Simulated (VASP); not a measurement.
# Si24H6F5 in VASP: single point with PBEsol

Aim: the single point of Si24H6F5 with PBEsol.

Everything below comes from runs of VASP 6.6.1. Logs are shortened: lines on timing, memory, paths and dates and some standing lists are left out, and cuts for length are marked.

### 1 The cell of the first run

The cell holds a slab with vacuum, 35 atoms: a = 11.519 Å, b = 7.679 Å, c = 18.129 Å, α = 90.00°, β = 90.00°, γ = 60.00°.

### 2 Single point, PBEsol

File INCAR:

```
SYSTEM = Si24H6F5
  PREC = Accurate
  ENCUT = 520
  EDIFF = 1E-6
  ISMEAR = -1
  SIGMA = 0.02
  LREAL = Auto
  LASPH = .True.
  NELM = 120
  ALGO = Normal
  ISIF = 2
  LWAVE = .False.
  LCHARG = .False.
  GGA = PS
  NBANDS = 92
  GGA_COMPAT = .False.
  NELMDL = -8
```

File KPOINTS:

```
Automatic mesh
0
Gamma
  1 2 1
  0 0 0
```

File POSCAR:

```
Si24H6F5
1.0
   11.5187690000      0.0000000000      0.0000000000
    3.8395900000      6.6503650000      0.0000000000
    0.0000000000      0.0000000000     18.1287650000
H Si F
6 24 5
Direct
    0.1111112624      0.1666675438      0.0551609555
    0.4444454929      0.1666675438      0.0551609555
    0.7777797233      0.1666675438      0.0551609555
    0.1111108194      0.6666701752      0.0551609555
    0.4444450498      0.6666701752      0.0551609555
    0.7777792802      0.6666701752      0.0551609555
    0.1111112624      0.1666675438      0.1379023888
    0.4444454929      0.1666675438      0.1379023888
    0.7777797233      0.1666675438      0.1379023888
    0.1111108194      0.6666701752      0.1379023888
    0.4444450498      0.6666701752      0.1379023888
    0.7777792802      0.6666701752      0.1379023888
   -0.1106702740      0.3373499049      0.1773038594
    0.2163054346      0.3427781783      0.1731226589
    0.5452771714      0.3429736563      0.1822242166
   -0.1123269002      0.8266162835      0.1820035728
    0.2270991746      0.8193835977      0.1799405530
    0.5576718564      0.8363149993      0.1775906963
   -0.1184076416      0.3434247594      0.3136120966
    0.2308267150      0.3515897248      0.3032363208
    0.5427415532      0.3631078896      0.3078974216
   -0.1172835228      0.8638322859      0.3166845618
    0.2444554292      0.8547200041      0.3083497414
    0.5883823125      0.8198948479      0.3058674984
    0.0122146679     -0.0101047085      0.2994964081
    0.3517417556      0.0198635714      0.3379380780
    0.6590920483      0.0344492370      0.3531569856
    0.0011667498      0.5086638102      0.3411374134
    0.3109003162      0.5494886371      0.3641284997
    0.6725986468      0.4992959033      0.3537692722
    0.3469794593      0.0002405883      0.4270340533
    0.6409013172      0.0737854238      0.4402285539
    0.0239634125      0.4338408493      0.4274698249
    0.3009730625      0.5507517257      0.4531582819
    0.6602236555      0.5312640735      0.4445476567
```

Potentials or basis: VASP PAW PBE potentials, release 64 (H, Si, F).

The run is started by

```
> cat potpaw_PBE.64/H/POTCAR potpaw_PBE.64/Si/POTCAR potpaw_PBE.64/F/POTCAR > POTCAR
> mpirun -np 1 vasp_std > vasp.out
```

OUTCAR:

```text
SYSTEM = Si24H6F5
   PREC = Accurate
   ENCUT = 520
   EDIFF = 1E-6
   ISMEAR = -1
   LREAL = Auto
   LASPH = .True.
   NELM = 120
   ISIF = 2
   GGA = PS
   NELMDL = -8

 ion  position               nearest neighbor table
   1  0.111  0.167  0.055-   7 1.50
   2  0.444  0.167  0.055-   8 1.50
   3  0.778  0.167  0.055-   9 1.50
   4  0.111  0.667  0.055-  10 1.50
   5  0.444  0.667  0.055-  11 1.50
   6  0.778  0.667  0.055-  12 1.50
   7  0.111  0.167  0.138-   1 1.50  14 2.31  13 2.33  17 2.43
   8  0.444  0.167  0.138-   2 1.50  18 2.31  15 2.32  14 2.36
   9  0.778  0.167  0.138-   3 1.50  13 2.36  16 2.40  15 2.45
  10  0.111  0.667  0.138-   4 1.50  14 2.25  17 2.30  16 2.37
  11  0.444  0.667  0.138-   5 1.50  15 2.30  17 2.30  18 2.37
  12  0.778  0.667  0.138-   6 1.50  16 2.30  13 2.30  18 2.31
  13  0.889  0.337  0.177-  12 2.30   7 2.33   9 2.36  19 2.47
  14  0.216  0.343  0.173-  10 2.25   7 2.31   8 2.36  20 2.37
  15  0.545  0.343  0.182-  21 2.28  11 2.30   8 2.32   9 2.45
  16  0.888  0.827  0.182-  12 2.30  10 2.37   9 2.40  22 2.46
  17  0.227  0.819  0.180-  11 2.30  10 2.30  23 2.36   7 2.43  25 3.05
  18  0.558  0.836  0.178-  12 2.31   8 2.31  24 2.35  11 2.37
  19  0.882  0.343  0.314-  30 2.21  28 2.35  25 2.37  13 2.47
  20  0.231  0.352  0.303-  26 2.30  14 2.37  28 2.39  29 2.40
  21  0.543  0.363  0.308-  15 2.28  27 2.34  30 2.36  29 2.53
  22  0.883  0.864  0.317-  25 2.17  27 2.33  28 2.40  16 2.46
  23  0.244  0.855  0.308-  26 2.23  29 2.30  25 2.34  17 2.36
  24  0.588  0.820  0.306-  30 2.32  27 2.34  18 2.35  26 2.44
  25  0.012  0.990  0.299-  22 2.17  23 2.34  19 2.37  17 3.05
  26  0.352  0.020  0.338-  31 1.63  23 2.23  20 2.30  24 2.44
  27  0.659  0.034  0.353-  32 1.60  22 2.33  24 2.34  21 2.34
  28  0.001  0.509  0.341-  33 1.64  19 2.35  20 2.39  22 2.40
  29  0.311  0.549  0.364-  34 1.62  23 2.30  20 2.40  21 2.53
  30  0.673  0.499  0.354-  35 1.66  19 2.21  24 2.32  21 2.36
  31  0.347  0.000  0.427-  26 1.63
  32  0.641  0.074  0.440-  27 1.60
  33  0.024  0.434  0.427-  28 1.64
  34  0.301  0.551  0.453-  29 1.62
  35  0.660  0.531  0.445-  30 1.66

  LATTYP: Found a simple monoclinic cell.
 ALAT       =     7.6791800344
 B/A-ratio  =     2.3607683267
 C/A-ratio  =     1.3228755546
 COS(beta)  =    -0.1889823052

  Lattice vectors:

 A1 = (   3.8395900000,   6.6503650000,   0.0000000000)
 A2 = (   0.0000000000,   0.0000000000,  18.1287650000)
 A3 = (   7.6791790000,  -6.6503650000,   0.0000000000)

Analysis of symmetry for initial positions (statically):
=====================================================================
 Subroutine PRICEL returns:
 Original cell was already a primitive cell.

 Routine SETGRP: Setting up the symmetry group for a
 simple monoclinic supercell.

 Subroutine GETGRP returns: Found  1 space group operations
 (whereof  1 operations were pure point group operations)
 out of a pool of  4 trial point group operations.

The static configuration has the point symmetry C_1 .

Analysis of symmetry for dynamics (positions and initial velocities):
=====================================================================
 Subroutine PRICEL returns:
 Original cell was already a primitive cell.

 Routine SETGRP: Setting up the symmetry group for a
 simple monoclinic supercell.

 Subroutine GETGRP returns: Found  1 space group operations
 (whereof  1 operations were pure point group operations)
 out of a pool of  4 trial point group operations.

The dynamic configuration has the point symmetry C_1 .

 Subroutine INISYM returns: Found  1 space group operations
 (whereof  1 operations are pure point group operations),
 and found     1 'primitive' translations

----------------------------------------------------------------------------------------

                                     Primitive cell

  volume of cell :    1388.7362

  direct lattice vectors                    reciprocal lattice vectors
    11.518769000  0.000000000  0.000000000     0.086814832 -0.050122567  0.000000000
     3.839590000  6.650365000  0.000000000     0.000000000  0.150367687  0.000000000
     0.000000000  0.000000000 18.128765000     0.000000000  0.000000000  0.055160956

  length of vectors
    11.518769000  7.679180034 18.128765000     0.100245134  0.150367687  0.055160956

  position of ions in fractional coordinates (direct lattice)
     0.111111262  0.166667544  0.055160955
     0.444445493  0.166667544  0.055160955
     0.777779723  0.166667544  0.055160955
     0.111110819  0.666670175  0.055160955
     0.444445050  0.666670175  0.055160955
     0.777779280  0.666670175  0.055160955
[... 27 lines left out ...]
     0.300973062  0.550751726  0.453158282
     0.660223655  0.531264073  0.444547657

  ion indices of the primitive-cell ions
   primitive index   ion index
                 1           1
                 2           2
                 3           3
                 4           4
                 5           5
                 6           6
[... 27 lines left out ...]
                34          34
                35          35

----------------------------------------------------------------------------------------

 KPOINTS: Automatic mesh

Automatic generation of k-mesh.
 Grid dimensions read from file:
 generate k-points for:    1    2    1

 Generating k-lattice:

  Cartesian coordinates                     Fractional coordinates (reciprocal lattice)
     0.086814832 -0.050122567  0.000000000     1.000000000  0.000000000  0.000000000
     0.000000000  0.075183843  0.000000000     0.000000000  0.500000000  0.000000000
     0.000000000  0.000000000  0.055160956     0.000000000  0.000000000  1.000000000

  Length of vectors
     0.100245134  0.075183843  0.055160956

  Shift w.r.t. Gamma in fractional coordinates (k-lattice)
     0.000000000  0.000000000  0.000000000

 Subroutine IBZKPT returns following result:
 ===========================================

 Found      2 irreducible k-points:

 Following reciprocal coordinates:
            Coordinates               Weight
  0.000000  0.000000  0.000000      1.000000
  0.000000  0.500000  0.000000      1.000000
   k-points           NKPTS =      2   k-points in BZ     NKDIM =      2   number of bands    NBANDS=     92
   number of dos      NEDOS =    301   number of ions     NIONS =     35
   total plane-waves  NPLWV = 756000
   dimension x,y,z NGX =    90 NGY =   60 NGZ =  140
   dimension x,y,z NGXF=   180 NGYF=  120 NGZF=  280
   ions per type =               6  24   5
   NGX,Y,Z   is equivalent  to a cutoff of  12.99, 12.99, 12.84 a.u.
   NGXF,Y,Z  is equivalent  to a cutoff of  25.98, 25.98, 25.68 a.u.
 SYSTEM =  Si24H6F5
   PREC   = accura    normal or accurate (medium, high low for compatibility)
   ISTART =      0    job   : 0-new  1-cont  2-samecut
   ICHARG =      2    charge: 1-file 2-atom 10-const
   ISPIN  =      1    spin polarized calculation?
   LNONCOLLINEAR =      F non collinear calculations
   LSORBIT =      F    spin-orbit coupling
   LASPH  =      T    aspherical Exc in radial PAW
   ENCUT  =  520.0 eV  38.22 Ry    6.18 a.u.  21.42 14.28 33.71*2*pi/ulx,y,z
   NELM   =    120;   NELMIN=  2; NELMDL= -8     # of ELM steps
   EDIFF  = 0.1E-05   stopping-criterion for ELM
   LREAL  =      T    real-space projection
   EDIFFG = 0.1E-04   stopping-criterion for IOM
   NSW    =      0    number of steps for IOM
   IBRION =     -1    ionic relax: 0-MD 1-quasi-New 2-CG
   NFREE  =      0    steps in history (QN), initial steepest desc. (CG)
   ISIF   =      2    stress and relaxation
   ISYM   =      2    0-nonsym 1-usesym 2-fastsym
   POTIM  = 0.5000    time-step for ionic-motion
   TEBEG  =    0.0;   TEEND  =   0.0 temperature during run
   PSTRESS=    0.0 pullay stress
   NELECT =     137.0000    total number of electrons
   NUPDOWN=      -1.0000    fix difference up-down
   EMIN   =  10.00;   EMAX   =-10.00  energy-range for DOS
   EFERMI =   0.00;   METHOD = LEGACY
   ISMEAR =    -1;   SIGMA  =   0.02  broadening in eV -4-tet -1-fermi 0-gaus
   EFERMI_NEDOS =   21; number of points for ismear=-14 and -15
   IALGO  =     38    algorithm
   IMIX   =      4    mixing-type and parameters
     AMIX     =   0.40;   BMIX     =  1.00
     AMIX_MAG =   1.60;   BMIX_MAG =  1.00
  volume/ion in A,a.u.               =      39.68       267.76
  Fermi-wavevector in a.u.,A,eV,Ry     =   0.756441  1.429466  7.785296  0.572203
  Thomas-Fermi vector in A             =   1.854562
   LORBIT       =      0    0 simple, 1 ext, 2 COOP (PROOUT), +10 PAW based schemes
   GGA     = PS    functional components
   LHFCALC =     F    Hartree Fock is set to
   AEXX    =    0.0000 exact exchange contribution
   IVDW    =     0    specifies the selected vdW correction
   LEPSILON=     F    determine dielectric tensor
   LRPA    =     F    only Hartree local field effects (RPA)
 non-spin polarized calculation
  energy-cutoff  :      520.00
  volume of cell :     1388.74
 maximum number of plane-waves:     37442
 NGX is ok and might be reduce to    90
   NGX = 43   NGY = 29   NGZ = 67

 number of electron     136.9999999 magnetization

 Free energy of the ion-electron system (eV)
  ---------------------------------------------------
  ext. energy  EPLUGINS =         0.00000000
  ---------------------------------------------------
  free energy    TOTEN  =      -178.48078020 eV

  energy without entropy =     -178.48065865  energy(sigma->0) =     -178.48071943

 E-fermi :  -0.9158     XC(G=0):  -4.4221

 val. band max:       -1.0756840481   @ k =   0.0000   0.0000   0.0000
 cond. band min:      -0.7559844226   @ k =   0.0000   0.5000   0.0000
 fundamental gap:      0.3196996255
 Fermi energy:        -0.9158330418

 k-point     1 :       0.0000    0.0000    0.0000
  band No.  band energies     occupation
      1     -26.0985      2.00000
      2     -26.0758      2.00000
      3     -25.6458      2.00000
      4     -25.5036      2.00000
      5     -25.3932      2.00000
      6     -12.8511      2.00000
[... 72 lines left out ...]
     79       0.9616      0.00000
     80       1.2495      0.00000

 k-point     2 :       0.0000    0.5000    0.0000
  band No.  band energies     occupation
      1     -26.0984      2.00000
      2     -26.0758      2.00000
      3     -25.6459      2.00000
      4     -25.5038      2.00000
      5     -25.3932      2.00000
      6     -12.2517      2.00000
[... 72 lines left out ...]
     79       1.4671      0.00000
     80       1.5259      0.00000
 [bands above 80 left out]

------------------------ aborting loop because EDIFF is reached ----------------------------------------

  FORCE on cell =-STRESS in cart. coord.  units (eV):
  Direction    XX          YY          ZZ          XY          YZ          ZX
  --------------------------------------------------------------------------------------
  -------------------------------------------------------------------------------------
  Total       16.8259316      0.7316293     -0.6665113      4.5133130     -3.4886116     -0.6257111
  in kB       19.4119843      0.8440766     -0.7689504      5.2069843     -4.0247919     -0.7218794
  external PRESSURE =       6.4957035 kB  Pullay stress =       0.0000000 kB

 VOLUME and BASIS-vectors are now :
 -----------------------------------------------------------------------------
  energy-cutoff  :      520.00
  volume of cell :     1388.74
      direct lattice vectors                 reciprocal lattice vectors
    11.518769000  0.000000000  0.000000000     0.086814832 -0.050122567  0.000000000
     3.839590000  6.650365000  0.000000000     0.000000000  0.150367687  0.000000000
     0.000000000  0.000000000 18.128765000     0.000000000  0.000000000  0.055160956

 POSITION                                       TOTAL-FORCE (eV/Angst)
 -----------------------------------------------------------------------------------
      1.91980      1.10840      1.00000        -0.005950     -0.010003     -0.116488
      5.75940      1.10840      1.00000         0.182114     -0.033638     -0.117986
      9.59900      1.10840      1.00000        -0.126354     -0.016017     -0.111063
      3.83960      4.43360      1.00000        -0.001811      0.194449     -0.115338
      7.67920      4.43360      1.00000         0.115311     -0.020092     -0.121568
     11.51880      4.43360      1.00000         0.076599      0.070639     -0.201636
[... 27 lines left out ...]
      5.58150      3.66270      8.21520        -0.015980     -0.065916     -0.315263
      9.64480      3.53310      8.05910        -0.050022     -0.358541     -0.929361
 -----------------------------------------------------------------------------------
    total drift:                                0.001309     -0.007183      0.017123

  FREE ENERGIE OF THE ION-ELECTRON SYSTEM (eV)
  ---------------------------------------------------
  free  energy   TOTEN  =      -178.4807802019 eV

  energy  without entropy=     -178.4806586509  energy(sigma->0) =     -178.48071943
```

Run time: 25 min. Hardware: 1 thread of AMD EPYC 9755, shared host; peak memory 1.5 GiB.

What came out:

```yaml
Free_energy: -178.4808 eV
Largest_force: 2.573 eV/Å
Band_gap_on_the_k_mesh: zero (an odd number of electrons rules out a gap without spin polarisation)
```

Forces in eV/Å, atoms in the order of the input:
```
H   -0.006 -0.010 -0.116
H    0.182 -0.034 -0.118
H   -0.126 -0.016 -0.111
H   -0.002  0.194 -0.115
H    0.115 -0.020 -0.122
H    0.077  0.071 -0.202
Si  -0.205 -0.666  0.405
Si  -0.416  0.441 -0.063
Si  -0.272  0.011  0.634
Si  -0.479  0.576 -0.044
Si   0.434  0.237 -0.273
Si  -0.220 -0.061 -0.514
Si  -0.747 -0.301  0.916
Si   0.858 -0.894  0.608
Si   0.968 -0.520 -0.793
Si   0.494  0.848  0.391
Si   0.272  0.957  0.179
Si  -0.182 -0.403  0.103
Si   1.607 -1.116 -1.672
Si  -0.579  1.061 -0.116
Si  -0.468  0.213  1.329
Si  -1.054 -1.790 -0.255
Si  -1.932 -0.457 -0.828
Si  -1.064  0.925  0.096
Si   1.651  1.652  0.131
Si   1.289 -0.312  0.682
Si   0.143  0.234 -0.811
Si  -0.187 -0.501  0.426
Si   0.917 -1.080 -1.095
Si  -1.237  0.859  0.972
F    0.064  0.149  0.457
F   -0.065 -0.286  0.776
F    0.236  0.461  0.391
F   -0.016 -0.066 -0.315
F   -0.050 -0.359 -0.929
```

Caveat: the k points lie up to 0.57 Å⁻¹ apart, too coarse for converged energies and pressures of a metal; the atoms stand as in a frame of molecular dynamics; there is no dipole correction, which matters where the two faces differ; the PAW data sets were made with another functional, which shifts forces and pressure a little; an odd number of electrons without spin polarisation forces a metal; a magnetic or distorted state may lie lower.

The gap in the log of VASP goes by the Fermi energy; the results here count the filled bands.